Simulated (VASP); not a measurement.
OSZICAR of a VASP run on MoSe2 (2H layered):

OSZICAR:
```
       N       E                     dE             d eps       ncg     rms          rms(c)
DAV:   1     0.398816762959E+03    0.39882E+03   -0.25403E+04  1144   0.128E+03
DAV:   2    -0.223271309917E+02   -0.42114E+03   -0.41201E+03  1228   0.365E+02
DAV:   3    -0.467654753345E+02   -0.24438E+02   -0.24271E+02  1247   0.738E+01
DAV:   4    -0.472692972663E+02   -0.50382E+00   -0.50235E+00  1197   0.103E+01
DAV:   5    -0.472808643317E+02   -0.11567E-01   -0.11562E-01  1259   0.134E+00    0.277E+01
DAV:   6    -0.459353729773E+02    0.13455E+01   -0.14468E+01  1166   0.211E+01    0.758E+00
DAV:   7    -0.456008002516E+02    0.33457E+00   -0.86270E+00  1082   0.145E+01    0.724E+00
DAV:   8    -0.452670045894E+02    0.33380E+00   -0.13940E+00  1215   0.647E+00    0.174E+00
DAV:   9    -0.452700348521E+02   -0.30303E-02   -0.14253E-01  1296   0.172E+00    0.826E-01
DAV:  10    -0.452647721701E+02    0.52627E-02   -0.29374E-02  1245   0.102E+00    0.103E-01
DAV:  11    -0.452648506409E+02   -0.78471E-04   -0.10480E-03  1229   0.175E-01    0.401E-02
DAV:  12    -0.452648450428E+02    0.55982E-05   -0.59477E-05  1230   0.390E-02    0.251E-02
DAV:  13    -0.452648426856E+02    0.23571E-05   -0.58212E-05  1324   0.430E-02    0.170E-02
DAV:  14    -0.452648412531E+02    0.14325E-05   -0.84219E-06  1136   0.177E-02    0.164E-03
DAV:  15    -0.452648412929E+02   -0.39764E-07   -0.28665E-07   741   0.274E-03
   1 F= -.45264841E+02 E0= -.45264841E+02  d E =-.452648E+02
       N       E                     dE             d eps       ncg     rms          rms(c)
DAV:   1    -0.452671589903E+02   -0.23177E-02   -0.79701E-02  1014   0.179E+00    0.265E-01
DAV:   2    -0.452660066940E+02    0.11523E-02   -0.12395E-02  1190   0.650E-01    0.180E-01
DAV:   3    -0.452655987515E+02    0.40794E-03   -0.17845E-03  1163   0.217E-01    0.581E-02
DAV:   4    -0.452655182924E+02    0.80459E-04   -0.41260E-04  1134   0.109E-01    0.258E-02
DAV:   5    -0.452655181092E+02    0.18324E-06   -0.17605E-05  1113   0.215E-02    0.124E-02
DAV:   6    -0.452655178565E+02    0.25273E-06   -0.16503E-06   725   0.610E-03
   2 F= -.45265518E+02 E0= -.45265518E+02  d E =-.676564E-03
       N       E                     dE             d eps       ncg     rms          rms(c)
DAV:   1    -0.452815813954E+02   -0.16063E-01   -0.71961E-01  1000   0.539E+00    0.794E-01
DAV:   2    -0.452711424734E+02    0.10439E-01   -0.11038E-01  1154   0.194E+00    0.536E-01
DAV:   3    -0.452675357759E+02    0.36067E-02   -0.15844E-02  1093   0.647E-01    0.174E-01
DAV:   4    -0.452668192666E+02    0.71651E-03   -0.36988E-03  1114   0.330E-01    0.778E-02
DAV:   5    -0.452668177162E+02    0.15504E-05   -0.16217E-04  1163   0.648E-02    0.376E-02
DAV:   6    -0.452668156565E+02    0.20597E-05   -0.17225E-05  1158   0.169E-02    0.172E-02
DAV:   7    -0.452668156696E+02   -0.13086E-07   -0.12974E-06   727   0.655E-03
   3 F= -.45266816E+02 E0= -.45266816E+02  d E =-.197438E-02
       N       E                     dE             d eps       ncg     rms          rms(c)
DAV:   1    -0.453252706940E+02   -0.58455E-01   -0.28960E+00  1000   0.108E+01    0.159E+00
DAV:   2    -0.452829985797E+02    0.42272E-01   -0.43784E-01  1146   0.385E+00    0.106E+00
DAV:   3    -0.452688182149E+02    0.14180E-01   -0.62413E-02  1085   0.129E+00    0.347E-01
DAV:   4    -0.452659926503E+02    0.28256E-02   -0.14985E-02  1092   0.668E-01    0.157E-01
DAV:   5    -0.452659863245E+02    0.63258E-05   -0.63843E-04  1163   0.129E-01    0.789E-02
DAV:   6    -0.452659771262E+02    0.91983E-05   -0.71500E-05  1203   0.346E-02    0.342E-02
DAV:   7    -0.452659771346E+02   -0.84437E-08   -0.68512E-06  1050   0.139E-02
   4 F= -.45265977E+02 E0= -.45265977E+02  d E =-.113584E-02
       N       E                     dE             d eps       ncg     rms          rms(c)
DAV:   1    -0.452967919616E+02   -0.30815E-01   -0.14322E+00  1000   0.765E+00    0.115E+00
DAV:   2    -0.452763045848E+02    0.20487E-01   -0.23269E-01  1154   0.283E+00    0.777E-01
DAV:   3    -0.452685063379E+02    0.77982E-02   -0.33575E-02  1085   0.941E-01    0.246E-01
DAV:   4    -0.452670513073E+02    0.14550E-02   -0.75399E-03  1084   0.464E-01    0.107E-01
DAV:   5    -0.452670623959E+02   -0.11089E-04   -0.30451E-04  1212   0.928E-02    0.617E-02
DAV:   6    -0.452670529016E+02    0.94943E-05   -0.39802E-05  1284   0.281E-02    0.252E-02
DAV:   7    -0.452670526572E+02    0.24436E-06   -0.63217E-06  1087   0.128E-02
   5 F= -.45267053E+02 E0= -.45267053E+02  d E =-.221136E-02
       N       E                     dE             d eps       ncg     rms          rms(c)
DAV:   1    -0.452697386876E+02   -0.26858E-02   -0.63479E-02  1027   0.186E+00    0.433E-01
DAV:   2    -0.452681518602E+02    0.15868E-02   -0.18847E-02  1138   0.864E-01    0.188E-01
DAV:   3    -0.452675087552E+02    0.64310E-03   -0.37616E-03  1092   0.280E-01    0.524E-02
DAV:   4    -0.452674544368E+02    0.54318E-04   -0.43909E-04  1057   0.129E-01    0.471E-02
DAV:   5    -0.452674600794E+02   -0.56426E-05   -0.34877E-05  1259   0.317E-02    0.345E-02
DAV:   6    -0.452674557269E+02    0.43525E-05   -0.28157E-05  1002   0.223E-02    0.461E-03
DAV:   7    -0.452674556910E+02    0.35907E-07   -0.28133E-06   801   0.108E-02
   6 F= -.45267456E+02 E0= -.45267456E+02  d E =-.403034E-03
       N       E                     dE             d eps       ncg     rms          rms(c)
DAV:   1    -0.452784506727E+02   -0.10995E-01   -0.29582E-01  1027   0.402E+00    0.940E-01
DAV:   2    -0.452710398234E+02    0.74108E-02   -0.86745E-02  1131   0.186E+00    0.405E-01
DAV:   3    -0.452681065670E+02    0.29333E-02   -0.17284E-02  1092   0.600E-01    0.113E-01
DAV:   4    -0.452678549986E+02    0.25157E-03   -0.20361E-03  1073   0.279E-01    0.103E-01
DAV:   5    -0.452678809548E+02   -0.25956E-04   -0.16073E-04  1275   0.687E-02    0.743E-02
DAV:   6    -0.452678607367E+02    0.20218E-04   -0.13044E-04  1109   0.480E-02    0.970E-03
DAV:   7    -0.452678606281E+02    0.10859E-06   -0.13288E-05  1090   0.228E-02    0.547E-03
DAV:   8    -0.452678605211E+02    0.10706E-06   -0.35589E-07   629   0.367E-03
   7 F= -.45267861E+02 E0= -.45267861E+02  d E =-.807864E-03
       N       E                     dE             d eps       ncg     rms          rms(c)
DAV:   1    -0.452681747898E+02   -0.31416E-03   -0.19269E-02  1021   0.717E-01    0.814E-02
DAV:   2    -0.452681262490E+02    0.48541E-04   -0.10921E-03  1132   0.189E-01    0.619E-02
DAV:   3    -0.452681107155E+02    0.15533E-04   -0.35242E-05  1125   0.324E-02    0.411E-02
DAV:   4    -0.452681055441E+02    0.51714E-05   -0.42608E-05  1090   0.402E-02    0.232E-02
DAV:   5    -0.452681046158E+02    0.92821E-06   -0.65761E-06  1065   0.148E-02
   8 F= -.45268105E+02 E0= -.45268105E+02  d E =-.244095E-03
```

Problem. Which electronic solver shows in the log?

Solution. It is blocked Davidson (ALGO = Normal, or the opening steps of other solvers). The INCAR had ALGO = Normal.

Problem. Can the final energy be trusted as converged?

Solution. Self-consistency was reached. It stopped with EDIFF = 1E-6, NELM = 100, NSW = 60 and EDIFFG = -0.02 after 8 ionic steps (LDA (Ceperley-Alder, Perdew-Zunger), plane waves, VASP's LDA PAW potentials (set 64)).

The compound is MoSe2 in the 2H layered structure. This run relaxes it. Symmetry was kept, so distortions that lower it aren't found. The start is the result of an earlier pass.
